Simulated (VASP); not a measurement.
# Ni(111) over its thickness, part 5 of 8

Aim: follow surface energy, work function and relaxation of Ni(111) with the number of layers.

VASP 6.6.1, plane waves and PAW; the level of theory is named at each step.

Still holding for the runs below: The magnetic state follows from one typed start and may not be the lowest.

So far. Step 10 (Surface relaxation, layers 7): The run ended after 10 ionic steps, 0.005 eV below its first step, once the forces on the free atoms met EDIFFG = -0.01. Step 11 (The vacuum level, layers 7): The vacuum level lies 5.02 eV above the Fermi level at the upper face; both faces agree, as the slab has next to no dipole.

## Step 12: Relaxing the slab, layers 8

Level of this step: PBE, spin-polarised from a ferromagnetic start; plane waves and PAW (Ni) (VASP).

System of this step: Ni(111). The cell holds 8 atoms: 8 Ni. Cell: a = 2.486 Å, b = 2.486 Å, c = 29.210 Å, α = 90.0°, β = 90.0°, γ = 60.0°. It derives from Ni. 8 layers of fcc Ni, cut at this functional's lattice. Vacuum lies along c.

File INCAR:

```
SYSTEM = Ni
PREC = Normal
ENCUT = 320
EDIFF = 1E-06
NELM = 120
ISMEAR = 1
SIGMA = 0.15
LREAL = .FALSE.
ALGO = Fast
GGA = PE
NBANDS = 58
ISPIN = 2
MAGMOM = 1 1 1 1 1 1 1 1
LASPH = .TRUE.
LMAXMIX = 4
LORBIT = 11
LWAVE = .FALSE.
LCHARG = .FALSE.
KPAR = 4
IBRION = 2
NSW = 50
ISIF = 2
EDIFFG = -0.01
POTIM = 0.4
MAXMIX = 40
```

File POSCAR:

```
Ni
1.0
    2.4861695742      0.0000000000      0.0000000000
    1.2430847871      2.1530860094      0.0000000000
    0.0000000000      0.0000000000     29.2096426986
Ni
8
Direct
    0.6666666700      0.6666666700      0.2567645200
    0.0000000000      0.0000000000      0.3262603700
    0.3333333300      0.3333333300      0.3957562200
    0.6666666700      0.6666666700      0.4652520700
    0.0000000000      0.0000000000      0.5347479300
    0.3333333300      0.3333333300      0.6042437800
    0.6666666700      0.6666666700      0.6737396300
    0.0000000000      0.0000000000      0.7432354800
```

File KPOINTS:

```
Automatic mesh
0
Gamma
15 15 1
0 0 0
```

PAW data sets: Ni (PBE family, release 64).

Command:

```bash
$ mpirun -np 4 vasp_std
```

The log of the run:

```text
[banner, memory and clock lines left out]
running    4 mpi-ranks, on    1 nodes
[...]
LDA part: xc-table for (Slater+PW92), standard interpolation
 POSCAR, INCAR and KPOINTS ok, starting setup
[...]
entering main loop
       N       E                     dE             d eps       ncg     rms          rms(c)
DAV:   1     0.505467215625E+03    0.50547E+03   -0.27134E+04  6320   0.124E+03
DAV:   2    -0.493922844020E+01   -0.51041E+03   -0.47792E+03  6266   0.299E+02
DAV:   3    -0.495440214491E+02   -0.44605E+02   -0.41271E+02  6642   0.117E+02
DAV:   4    -0.503732584506E+02   -0.82924E+00   -0.82704E+00  6880   0.183E+01
[...]
RMM:  43    -0.425567852739E+02   -0.17668E-05   -0.83564E-08  3581   0.188E-03    0.129E-03
RMM:  44    -0.425567866856E+02   -0.14117E-05   -0.73839E-08  3509   0.178E-03    0.135E-03
RMM:  45    -0.425567876199E+02   -0.93436E-06   -0.58557E-08  3257   0.166E-03
   1 F= -.42556788E+02 E0= -.42555731E+02  d E =-.425568E+02  mag=     5.1516
[... from here on, the cycles between the ionic steps are left out ...]
   2 F= -.42559248E+02 E0= -.42558262E+02  d E =-.246023E-02  mag=     5.1533
   3 F= -.42560441E+02 E0= -.42559545E+02  d E =-.365310E-02  mag=     5.1553
   4 F= -.42560452E+02 E0= -.42559564E+02  d E =-.366488E-02  mag=     5.1555
   5 F= -.42560825E+02 E0= -.42559977E+02  d E =-.372072E-03  mag=     5.1550
   6 F= -.42561025E+02 E0= -.42560223E+02  d E =-.572767E-03  mag=     5.1537
   7 F= -.42561035E+02 E0= -.42560241E+02  d E =-.582790E-03  mag=     5.1533
   8 F= -.42561038E+02 E0= -.42560249E+02  d E =-.585144E-03  mag=     5.1531
   9 F= -.42561092E+02 E0= -.42560311E+02  d E =-.543225E-04  mag=     5.1528
  10 F= -.42561102E+02 E0= -.42560330E+02  d E =-.639395E-04  mag=     5.1527
  11 F= -.42561186E+02 E0= -.42560424E+02  d E =-.840134E-04  mag=     5.1528
  12 F= -.42561312E+02 E0= -.42560575E+02  d E =-.210823E-03  mag=     5.1519
  13 F= -.42561436E+02 E0= -.42560746E+02  d E =-.334791E-03  mag=     5.1502
[...]
reached required accuracy - stopping structural energy minimisation
```

Elapsed: 7.3 min, on 4 MPI ranks of Intel Xeon Platinum 8488C (Sapphire Rapids), shared host; peak memory 1.1 GiB; 29 min of CPU time.

Parts of OUTCAR (step 12):

```text
  Total       -1.2888960     -1.2888960      0.0266487      0.0000000     -0.0000000      0.0000000
  in kB      -13.2071800    -13.2071800      0.2730664      0.0000000     -0.0000000      0.0000000
  external PRESSURE =      -8.7137645 kB  Pullay stress =       0.0000000 kB

 POSITION                                       TOTAL-FORCE (eV/Angst)
 -----------------------------------------------------------------------------------
      2.48617      1.43539      7.53255        -0.000000     -0.000000     -0.002960
      0.00000      0.00000      9.53298        -0.000000      0.000000     -0.001624
      1.24308      0.71770     11.55773        -0.000000     -0.000000      0.009723
      2.48617      1.43539     13.58908        -0.000000     -0.000000      0.007517
      1.24308      2.15309     15.62057        -0.000000      0.000000     -0.007517
      1.24308      0.71770     17.65191         0.000000      0.000000     -0.009723
      2.48617      1.43539     19.67666         0.000000     -0.000000      0.001624
      0.00000      0.00000     21.67710         0.000000      0.000000      0.002960
 -----------------------------------------------------------------------------------
    total drift:                                0.000000      0.000000     -0.000003

  FREE ENERGIE OF THE ION-ELECTRON SYSTEM (eV)
  ---------------------------------------------------
  free  energy   TOTEN  =       -42.5614363694 eV

  energy  without entropy=      -42.5593642184  energy(sigma->0) =      -42.56074565

 magnetization (x)
# of ion       s       p       d       tot
------------------------------------------
    1       -0.006  -0.024   0.706   0.676
    2       -0.007  -0.026   0.716   0.683
    3       -0.007  -0.026   0.676   0.643
    4       -0.007  -0.025   0.663   0.631
    5       -0.007  -0.025   0.663   0.631
    6       -0.007  -0.026   0.676   0.643
    7       -0.007  -0.026   0.716   0.683
    8       -0.006  -0.024   0.706   0.676
--------------------------------------------------
tot         -0.054  -0.205   5.524   5.265

[... 1 part as in an earlier step ...]

[... 3 further parts left out ...]
[key lines of the parts left out:]
E-fermi :   3.0542
```

Spin moment in the PAW sphere by atom:

```
atom  spin moment in the PAW sphere (μB)
 Ni1                               0.676
 Ni2                               0.683
 Ni3                               0.643
 Ni4                               0.631
 Ni5                               0.631
 Ni6                               0.643
 Ni7                               0.683
 Ni8                               0.676
```

The run ended after 13 ionic steps, 0.005 eV below its first step, once the forces on the free atoms met EDIFFG = -0.01.

## Step 13: The vacuum level, layers 8

INCAR: that of step 12 with these lines changed.

```diff
@@ -19,7 +19,6 @@
 KPAR = 4
-IBRION = 2
-NSW = 50
-ISIF = 2
-EDIFFG = -0.01
-POTIM = 0.4
-MAXMIX = 40
+IDIPOL = 3
+LDIPOL = .TRUE.
+DIPOL = 0.5 0.5 0.5
+LVHAR = .TRUE.
+LVACPOTAV = .TRUE.
```

File POSCAR:

```
Ni
1.0
    2.4861695742      0.0000000000      0.0000000000
    1.2430847871      2.1530860094      0.0000000000
    0.0000000000      0.0000000000     29.2096426986
Ni
8
Direct
    0.6666666700      0.6666666700      0.2578787306
    0.0000000000      0.0000000000      0.3263641377
    0.3333333300      0.3333333300      0.3956819601
    0.6666666700      0.6666666700      0.4652257191
    0.0000000000      0.0000000000      0.5347742809
    0.3333333300      0.3333333300      0.6043180399
    0.6666666700      0.6666666700      0.6736358623
    0.0000000000      0.0000000000      0.7421212694
```

KPOINTS is that of step 12.

Command:

```bash
$ mpirun -np 4 vasp_std
```

The log of the run:

```text
[... set-up lines as in an earlier step ...]
 entering main loop
       N       E                     dE             d eps       ncg     rms          rms(c)
DAV:   1     0.505911359864E+03    0.50591E+03   -0.27151E+04  6328   0.124E+03
DAV:   2    -0.483930211376E+01   -0.51075E+03   -0.47839E+03  6264   0.299E+02
DAV:   3    -0.495366925096E+02   -0.44697E+02   -0.41366E+02  6660   0.117E+02
DAV:   4    -0.503720178568E+02   -0.83533E+00   -0.83303E+00  6902   0.184E+01
[...]
RMM:  40    -0.425614342592E+02   -0.46550E-05   -0.27489E-07  4616   0.345E-03    0.270E-03
RMM:  41    -0.425614406054E+02   -0.63462E-05   -0.60153E-07  4725   0.526E-03    0.119E-03
RMM:  42    -0.425614412438E+02   -0.63842E-06   -0.15794E-07  4351   0.283E-03
 [... a notice as in an earlier step ...]

   1 F= -.42561441E+02 E0= -.42560751E+02  d E =-.207176E-02  mag=     5.1503
```

Wall time 2.5 min (4 MPI ranks); peak memory 1.1 GiB; 10 min of CPU time.

OUTCAR, selected parts (step 13):

```text
  Total       -1.2988837     -1.2988837      0.0164047      0.0000000     -0.0000000      0.0000000
  in kB      -13.3095229    -13.3095229      0.1680970      0.0000000     -0.0000000      0.0000000
  external PRESSURE =      -8.8169830 kB  Pullay stress =       0.0000000 kB

 POSITION                                       TOTAL-FORCE (eV/Angst)
 -----------------------------------------------------------------------------------
      2.48617      1.43539      7.53255         0.000000      0.000000     -0.002452
      0.00000      0.00000      9.53298        -0.000000     -0.000000     -0.001205
      1.24308      0.71770     11.55773         0.000000     -0.000000      0.009813
      2.48617      1.43539     13.58908        -0.000000     -0.000000      0.007887
      0.00000      0.00000     15.62057         0.000000      0.000000     -0.007887
      1.24308      0.71770     17.65191         0.000000      0.000000     -0.009813
      2.48617      1.43539     19.67666        -0.000000      0.000000      0.001205
      0.00000      0.00000     21.67710        -0.000000      0.000000      0.002452
 -----------------------------------------------------------------------------------
    total drift:                                0.000000      0.000000     -0.000003

  FREE ENERGIE OF THE ION-ELECTRON SYSTEM (eV)
  ---------------------------------------------------
  free  energy   TOTEN  =       -42.5614412438 eV

  energy  without entropy=      -42.5593694882  energy(sigma->0) =      -42.56075066

[... 3 parts as in an earlier step ...]

[... 1 further part left out ...]
[key lines of the parts left out:]
E-fermi :   3.0540
```

The vacuum level lies 5.02 eV above the Fermi level at the upper face; both faces agree, as the slab has next to no dipole.

The program found no field-free point at its default tolerance, and its printed vacuum level lies off the flat part of the planar average, by -0.01 eV at the upper face; the levels here are read from the flat part.

## Step 14: Surface relaxation, layers 9

System of this step: Ni(111). The cell holds 9 atoms: 9 Ni. Its edges and angles: a = 2.486 Å, b = 2.486 Å, c = 31.240 Å, α = 90.0°, β = 90.0°, γ = 60.0°. It derives from Ni. 9 layers of fcc Ni, cut at this functional's lattice. Vacuum lies along c.

File INCAR:

```
SYSTEM = Ni
PREC = Normal
ENCUT = 320
EDIFF = 1E-06
NELM = 120
ISMEAR = 1
SIGMA = 0.15
LREAL = .FALSE.
ALGO = Fast
GGA = PE
NBANDS = 66
ISPIN = 2
MAGMOM = 1 1 1 1 1 1 1 1 1
LASPH = .TRUE.
LMAXMIX = 4
LORBIT = 11
LWAVE = .FALSE.
LCHARG = .FALSE.
KPAR = 4
IBRION = 2
NSW = 50
ISIF = 2
EDIFFG = -0.01
POTIM = 0.4
MAXMIX = 40
```

File POSCAR:

```
Ni
1.0
    2.4861695742      0.0000000000      0.0000000000
    1.2430847871      2.1530860094      0.0000000000
    0.0000000000      0.0000000000     31.2395916556
Ni
9
Direct
    0.3333333300      0.3333333300      0.2400799600
    0.6666666700      0.6666666700      0.3050599700
    0.0000000000      0.0000000000      0.3700399800
    0.3333333300      0.3333333300      0.4350199900
    0.6666666700      0.6666666700      0.5000000000
    0.0000000000      0.0000000000      0.5649800100
    0.3333333300      0.3333333300      0.6299600200
    0.6666666700      0.6666666700      0.6949400300
    0.0000000000      0.0000000000      0.7599200400
```

KPOINTS is that of step 13.

Command:

```bash
$ mpirun -np 4 vasp_std
```

The log of the run:

```text
[banner, memory and clock lines left out]
running    4 mpi-ranks, on    1 nodes
[...]
LDA part: xc-table for (Slater+PW92), standard interpolation
 POSCAR, INCAR and KPOINTS ok, starting setup
[...]
entering main loop
       N       E                     dE             d eps       ncg     rms          rms(c)
DAV:   1     0.574935330944E+03    0.57494E+03   -0.29753E+04  7256   0.123E+03
DAV:   2    -0.244545210602E+01   -0.57738E+03   -0.54234E+03  7128   0.299E+02
DAV:   3    -0.557441446049E+02   -0.53299E+02   -0.48321E+02  7580   0.118E+02
DAV:   4    -0.568605560358E+02   -0.11164E+01   -0.11128E+01  7814   0.200E+01
[...]
RMM:  52    -0.480442283904E+02   -0.18654E-05   -0.41949E-08  3734   0.131E-03    0.103E-03
RMM:  53    -0.480442295549E+02   -0.11646E-05   -0.27689E-08  3558   0.112E-03    0.581E-04
RMM:  54    -0.480442300696E+02   -0.51468E-06   -0.13189E-08  2772   0.890E-04
   1 F= -.48044230E+02 E0= -.48042390E+02  d E =-.480442E+02  mag=     6.0152
[... from here on, the cycles between the ionic steps are left out ...]
   2 F= -.48047083E+02 E0= -.48045332E+02  d E =-.285331E-02  mag=     6.0156
   3 F= -.48048243E+02 E0= -.48046568E+02  d E =-.401288E-02  mag=     6.0159
   4 F= -.48047638E+02 E0= -.48046134E+02  d E =-.340816E-02  mag=     6.0162
   5 F= -.48048462E+02 E0= -.48046840E+02  d E =-.423233E-02  mag=     6.0159
   6 F= -.48048461E+02 E0= -.48046847E+02  d E =-.423138E-02  mag=     6.0159
   7 F= -.48048936E+02 E0= -.48047356E+02  d E =-.474387E-03  mag=     6.0153
   8 F= -.48049085E+02 E0= -.48047524E+02  d E =-.623512E-03  mag=     6.0147
   9 F= -.48049144E+02 E0= -.48047620E+02  d E =-.682222E-03  mag=     6.0135
  10 F= -.48049145E+02 E0= -.48047607E+02  d E =-.683460E-03  mag=     6.0139
  11 F= -.48049151E+02 E0= -.48047620E+02  d E =-.689835E-03  mag=     6.0139
  12 F= -.48049240E+02 E0= -.48047708E+02  d E =-.882677E-04  mag=     6.0140
  13 F= -.48049268E+02 E0= -.48047737E+02  d E =-.117062E-03  mag=     6.0137
[...]
reached required accuracy - stopping structural energy minimisation
```

The job ended after 11 min (4 MPI ranks; peak memory 1.3 GiB; 46 min of CPU time).

Parts of OUTCAR (step 14):

```text
  Total       -1.3109380     -1.3109380     -0.1650434      0.0000000     -0.0000000      0.0000000
  in kB      -12.5601622    -12.5601622     -1.5812893      0.0000000     -0.0000000      0.0000000
  external PRESSURE =      -8.9005379 kB  Pullay stress =       0.0000000 kB

 POSITION                                       TOTAL-FORCE (eV/Angst)
 -----------------------------------------------------------------------------------
      1.24308      0.71770      7.52098        -0.000000      0.000000      0.005693
      2.48617      1.43539      9.52268         0.000000     -0.000000      0.003726
      0.00000      0.00000     11.55098        -0.000000     -0.000000      0.005166
      1.24308      0.71770     13.58459         0.000000      0.000000      0.006772
      2.48617      1.43539     15.61980         0.000000      0.000000      0.000000
      0.00000      0.00000     17.65500         0.000000      0.000000     -0.006772
      1.24308      0.71770     19.68861         0.000000      0.000000     -0.005166
      2.48617      1.43539     21.71691        -0.000000      0.000000     -0.003726
      0.00000      0.00000     23.71861         0.000000      0.000000     -0.005693
 -----------------------------------------------------------------------------------
    total drift:                                0.000000      0.000000      0.000003

  FREE ENERGIE OF THE ION-ELECTRON SYSTEM (eV)
  ---------------------------------------------------
  free  energy   TOTEN  =       -48.0492683430 eV

  energy  without entropy=      -48.0446733391  energy(sigma->0) =      -48.04773668

 magnetization (x)
# of ion       s       p       d       tot
------------------------------------------
    1       -0.004  -0.023   0.740   0.713
    2       -0.007  -0.026   0.736   0.704
    3       -0.006  -0.026   0.695   0.663
    4       -0.006  -0.025   0.689   0.658
    5       -0.006  -0.024   0.686   0.656
    6       -0.006  -0.025   0.689   0.658
    7       -0.006  -0.026   0.695   0.663
    8       -0.007  -0.026   0.736   0.704
    9       -0.004  -0.023   0.740   0.713
--------------------------------------------------
tot         -0.052  -0.222   6.406   6.132

[... 1 part as in an earlier step ...]

[... 3 further parts left out ...]
[key lines of the parts left out:]
E-fermi :   3.4557
```

The run ended after 13 ionic steps, 0.005 eV below its first step, once the forces on the free atoms met EDIFFG = -0.01.

## Step 15: The vacuum level, layers 9

INCAR: that of step 14 with these lines changed.

```diff
@@ -19,7 +19,6 @@
 KPAR = 4
-IBRION = 2
-NSW = 50
-ISIF = 2
-EDIFFG = -0.01
-POTIM = 0.4
-MAXMIX = 40
+IDIPOL = 3
+LDIPOL = .TRUE.
+DIPOL = 0.5 0.5 0.5
+LVHAR = .TRUE.
+LVACPOTAV = .TRUE.
```

File POSCAR:

```
Ni
1.0
    2.4861695742      0.0000000000      0.0000000000
    1.2430847871      2.1530860094      0.0000000000
    0.0000000000      0.0000000000     31.2395916556
Ni
9
Direct
    0.3333333300      0.3333333300      0.2407515999
    0.6666666700      0.6666666700      0.3048273617
    0.0000000000      0.0000000000      0.3697546355
    0.3333333300      0.3333333300      0.4348517595
    0.6666666700      0.6666666700      0.5000000000
    0.0000000000      0.0000000000      0.5651482405
    0.3333333300      0.3333333300      0.6302453645
    0.6666666700      0.6666666700      0.6951726383
    0.0000000000      0.0000000000      0.7592484001
```

KPOINTS is that of step 14.

Command:

```bash
$ mpirun -np 4 vasp_std
```

The log of the run:

```text
[... set-up lines as in an earlier step ...]
 entering main loop
       N       E                     dE             d eps       ncg     rms          rms(c)
DAV:   1     0.575615748749E+03    0.57562E+03   -0.29757E+04  7248   0.123E+03
DAV:   2    -0.233376288315E+01   -0.57795E+03   -0.54278E+03  7128   0.299E+02
DAV:   3    -0.557347408830E+02   -0.53401E+02   -0.48443E+02  7590   0.118E+02
DAV:   4    -0.568580961526E+02   -0.11234E+01   -0.11196E+01  7802   0.201E+01
[...]
RMM:  49    -0.480492691903E+02   -0.14190E-05   -0.42848E-08  4756   0.138E-03    0.125E-03
RMM:  50    -0.480492703064E+02   -0.11161E-05   -0.41750E-08  4617   0.135E-03    0.154E-03
RMM:  51    -0.480492704005E+02   -0.94074E-07   -0.15746E-08  3834   0.948E-04
 [... a notice as in an earlier step ...]

   1 F= -.48049270E+02 E0= -.48047738E+02  d E =-.459614E-02  mag=     6.0136
```

Elapsed: 3.7 min, on 4 MPI ranks; peak memory 1.2 GiB; 15 min of CPU time.

From OUTCAR (step 15):

```text
  Total       -1.3068456     -1.3068456     -0.1607806      0.0000000      0.0000000      0.0000000
  in kB      -12.5209533    -12.5209533     -1.5404474      0.0000000      0.0000000      0.0000000
  external PRESSURE =      -8.8607846 kB  Pullay stress =       0.0000000 kB

 POSITION                                       TOTAL-FORCE (eV/Angst)
 -----------------------------------------------------------------------------------
      1.24308      0.71770      7.52098        -0.000000     -0.000000      0.006447
      2.48617      1.43539      9.52268         0.000000      0.000000      0.004544
      0.00000      0.00000     11.55098         0.000000     -0.000000      0.005441
      1.24308      0.71770     13.58459         0.000000     -0.000000      0.005464
      2.48617      1.43539     15.61980         0.000000     -0.000000     -0.000000
      0.00000      0.00000     17.65500         0.000000     -0.000000     -0.005464
      1.24308      0.71770     19.68861         0.000000      0.000000     -0.005441
      2.48617      1.43539     21.71691        -0.000000     -0.000000     -0.004544
      0.00000      0.00000     23.71861        -0.000000      0.000000     -0.006447
 -----------------------------------------------------------------------------------
    total drift:                                0.000000      0.000000      0.000003

  FREE ENERGIE OF THE ION-ELECTRON SYSTEM (eV)
  ---------------------------------------------------
  free  energy   TOTEN  =       -48.0492704005 eV

  energy  without entropy=      -48.0446742588  energy(sigma->0) =      -48.04773835

[... 3 parts as in an earlier step ...]

[... 1 further part left out ...]
[key lines of the parts left out:]
E-fermi :   3.4553
```

The vacuum level lies 5.04 eV above the Fermi level at the upper face; both faces agree, as the slab has next to no dipole.

The program found no field-free point at its default tolerance, but its printed level agrees with the flat part of the planar average.

(Continued in part 6 of 8.)

[Lines on the potential files, build, host, timing and source positions are cut from VASP's logs without a mark.]

[Logs are printed without paths, hosts, clocks, repeated set-up lines and the standing remarks that a program may print on its own settings, such as how far it seeks lower states.]

[Hosts, paths, dates, database ids (printed as entryN), source tags and the programs' standing remarks are cut or masked in the printed files.]

[Runs that stopped without an error message from VASP are left out.]

[In band tables of VASP the shares of atoms and orbitals are scaled to a sum of 1 inside the atoms' spheres.]
